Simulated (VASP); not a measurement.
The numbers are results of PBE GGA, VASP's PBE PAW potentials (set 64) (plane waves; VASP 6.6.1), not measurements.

VASP input:

### KPOINTS
```
Automatic mesh
0
Gamma
6 6 4
0 0 0
```

POSCAR:
```
SnO
1
    3.8484528153     0.0000000000     0.0000000000
    0.0000000000     3.8677917741     0.0000000000
    0.0000000000     0.0000000000     5.0526422402
Sn O
2 2
Direct
  0.5000000000   1.0000000000   0.7698231033
  1.0000000000   0.5000000000   0.2301768967
  0.5000000000   0.5000000000   1.0000000000
  0.0000000000   0.0000000000   0.0000000000
```

### INCAR
```
SYSTEM = SnO
PREC = Accurate
ENCUT = 600
EDIFF = 1E-7
NELM = 100
ALGO = Normal
LREAL = .FALSE.
LASPH = .TRUE.
ISMEAR = 0
SIGMA = 0.05
GGA = PE
LMAXMIX = 4
LWAVE = .FALSE.
LCHARG = .FALSE.
ISIF = 2
```

POTCAR, in this order: Sn_d O (PBE.64 set). Program: vasp_std.

The run wrote:

**OSZICAR**
```
       N       E                     dE             d eps       ncg     rms          rms(c)
DAV:   1     0.421525291699E+03    0.42153E+03   -0.22422E+04  2328   0.271E+03
DAV:   2     0.338758751807E+02   -0.38765E+03   -0.38105E+03  2488   0.609E+02
DAV:   3    -0.240827416188E+02   -0.57959E+02   -0.57119E+02  2720   0.200E+02
DAV:   4    -0.264706598345E+02   -0.23879E+01   -0.23853E+01  2600   0.447E+01
DAV:   5    -0.265396544211E+02   -0.68995E-01   -0.68979E-01  3048   0.762E+00    0.117E+01
DAV:   6    -0.227718439394E+02    0.37678E+01   -0.26737E+01  3912   0.533E+01    0.485E+00
DAV:   7    -0.227478536019E+02    0.23990E-01   -0.24761E+00  2600   0.102E+01    0.260E+00
DAV:   8    -0.227549310640E+02   -0.70775E-02   -0.67766E-01  3360   0.589E+00    0.113E+00
DAV:   9    -0.227278478811E+02    0.27083E-01   -0.20884E-01  3512   0.419E+00    0.279E-01
DAV:  10    -0.227309104566E+02   -0.30626E-02   -0.24963E-02  3128   0.133E+00    0.253E-01
DAV:  11    -0.227294626247E+02    0.14478E-02   -0.94119E-03  3544   0.870E-01    0.324E-02
DAV:  12    -0.227295769351E+02   -0.11431E-03   -0.96531E-04  2544   0.194E-01    0.537E-02
DAV:  13    -0.227295550228E+02    0.21912E-04   -0.19957E-04  3576   0.156E-01    0.699E-03
DAV:  14    -0.227295554015E+02   -0.37872E-06   -0.15620E-05  3096   0.398E-02    0.444E-03
DAV:  15    -0.227295555989E+02   -0.19744E-06   -0.16720E-06  3344   0.142E-02    0.285E-03
DAV:  16    -0.227295556643E+02   -0.65394E-07   -0.11023E-07  1784   0.329E-03
   1 F= -.22729556E+02 E0= -.22729556E+02  d E =-.115795E-10
```

File OUTCAR:
```
------------------------ aborting loop because EDIFF is reached ----------------------------------------
  FORCE on cell =-STRESS in cart. coord.  units (eV):
  Direction    XX          YY          ZZ          XY          YZ          ZX
  --------------------------------------------------------------------------------------
  Total        0.3037810      0.1658039      0.0900635      0.0000000      0.0000000      0.0000000
  in kB        6.4714776      3.5321378      1.9186317      0.0000000      0.0000000      0.0000000
  external PRESSURE =       3.9740824 kB  Pullay stress =       0.0000000 kB
  volume of cell :       75.21
      direct lattice vectors                 reciprocal lattice vectors
     3.848452815  0.000000000  0.000000000     0.259844683  0.000000000  0.000000000
     0.000000000  3.867791774  0.000000000     0.000000000  0.258545459  0.000000000
     0.000000000  0.000000000  5.052642240     0.000000000  0.000000000  0.197916249
 POSITION                                       TOTAL-FORCE (eV/Angst)
 -----------------------------------------------------------------------------------
      1.92423      0.00000      3.88964         0.000000      0.000000     -0.053802
      0.00000      1.93390      1.16300         0.000000      0.000000      0.053802
      1.92423      1.93390      0.00000         0.000000      0.000000     -0.031137
      0.00000      0.00000      0.00000         0.000000      0.000000      0.031137
 -----------------------------------------------------------------------------------
    total drift:                                0.000000     -0.000000      0.000000
  FREE ENERGIE OF THE ION-ELECTRON SYSTEM (eV)
  ---------------------------------------------------
  free  energy   TOTEN  =       -22.7295556643 eV

  energy  without entropy=      -22.7295556643  energy(sigma->0) =      -22.72955566
```
(Selected blocks of OUTCAR.)

OUTCAR:
```
 val. band max:        6.2482970995   @ k =   0.0000   0.0000   0.0000

 cond. band min:       6.6852107651   @ k =   0.5000   0.5000   0.0000


 Fermi energy:         6.4769372187

 k-point     1 :       0.0000    0.0000    0.0000
  band No.  band energies     occupation
      1     -15.5308      2.00000
      2     -15.1648      2.00000
      3     -15.1584      2.00000
      4     -15.1575      2.00000
      5     -15.1285      2.00000
      6     -15.1130      2.00000
      7     -15.0846      2.00000
      8     -15.0739      2.00000
      9     -15.0564      2.00000
     10     -15.0562      2.00000
     11     -13.5114      2.00000
     12     -11.1012      2.00000
     13      -1.1684      2.00000
     14      -0.0250      2.00000
     15       0.3732      2.00000
     16       0.3951      2.00000
     17       3.0532      2.00000
     18       3.3309      2.00000
     19       3.3599      2.00000
     20       6.2483      2.00000
     21       8.1765      0.00000
     22      10.3402      0.00000
     23      11.0855      0.00000
     24      11.1644      0.00000

 k-point     2 :       0.1667    0.0000    0.0000
  band No.  band energies     occupation
      1     -15.5168      2.00000
      2     -15.1709      2.00000
      3     -15.1545      2.00000
      4     -15.1533      2.00000
      5     -15.1314      2.00000
      6     -15.1310      2.00000
      7     -15.1048      2.00000
      8     -15.0876      2.00000
      9     -15.0601      2.00000
     10     -15.0556      2.00000
     11     -13.3082      2.00000
     12     -11.2277      2.00000
     13      -1.2443      2.00000
     14      -0.0322      2.00000
     15       0.5108      2.00000
     16       0.5471      2.00000
     17       2.6882      2.00000
     18       3.1247      2.00000
     19       3.1352      2.00000
     20       6.1785      2.00000
     21       8.9250      0.00000
     22       9.6476      0.00000
     23      10.9412      0.00000
     24      11.1668      0.00000
...
```

Without a dispersion term in the relaxation, distances and binding between the weakly bound layers, chains or molecules are unreliable, and so is what depends on them. Unless said otherwise, spin-orbit coupling is left out, though it shifts the bands of the heavy elements here.

The compound is SnO in the litharge structure. This cell was strained or had an atom moved on purpose.
